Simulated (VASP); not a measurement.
OSZICAR of a VASP run on Al:

File OSZICAR:
```
       N       E                     dE             d eps       ncg     rms           ort
SDA:   1    -0.273171000382E+00   -0.27317E+00    0.00000E+00     6   0.567E-02   0.000E+00
CGA:   2    -0.275489797553E+00   -0.23188E-02   -0.23082E-02     6   0.570E-03   0.510E-04
CGA:   3    -0.275756957713E+00   -0.26716E-03   -0.27108E-03     6   0.206E-03  -0.184E-04
SDA:   4    -0.276192546845E+00   -0.43559E-03   -0.43566E-03     6   0.275E-02  -0.459E-03
SDA:   5    -0.330765733749E+00   -0.54573E-01   -0.55232E-01     6   0.558E-01  -0.367E-02
CGA:   6    -0.351031070328E+00   -0.20265E-01   -0.19332E-01     6   0.121E-01  -0.260E-02
CGA:   7    -0.356511210325E+00   -0.54801E-02   -0.54801E-02     6   0.184E-02  -0.285E-05
CGA:   8    -0.357460107127E+00   -0.94890E-03   -0.94883E-03     6   0.455E-03   0.178E-05
CGA:   9    -0.357671510565E+00   -0.21140E-03   -0.21142E-03     6   0.853E-04   0.132E-05
CGA:  10    -0.357711862959E+00   -0.40352E-04   -0.40348E-04     6   0.126E-04  -0.770E-06
CGA:  11    -0.357717417474E+00   -0.55545E-05   -0.55492E-05     6   0.189E-05  -0.159E-06
CGA:  12    -0.357718251774E+00   -0.83430E-06   -0.83772E-06     6   0.290E-06   0.131E-06
   1 F= -.35771825E+00 E0= -.35771825E+00  d E =-.245169E-16  mag=     1.0000
```

Q: Which electronic solver shows in the log?

A: It is steepest descent (the opening step of the all-band solvers) and then all-band conjugate gradients (ALGO = All or Conjugate). The INCAR had ALGO = All.

Q: How was spin treated?

A: Collinear spin (ISPIN = 2): the summary line carries one mag value, 1.00 μB in the cell.

Q: Can the final energy be trusted as converged?

A: The run converged. It stopped with EDIFF = 1E-6, NELM = 200 (revPBE GGA, plane waves, VASP's PBE PAW potentials (set 64)).

The cell is a free atom in a box. The total moment is imposed (NUPDOWN = 1) and matches the free atom's ground state, 3s² 3p¹ with one unpaired electron.
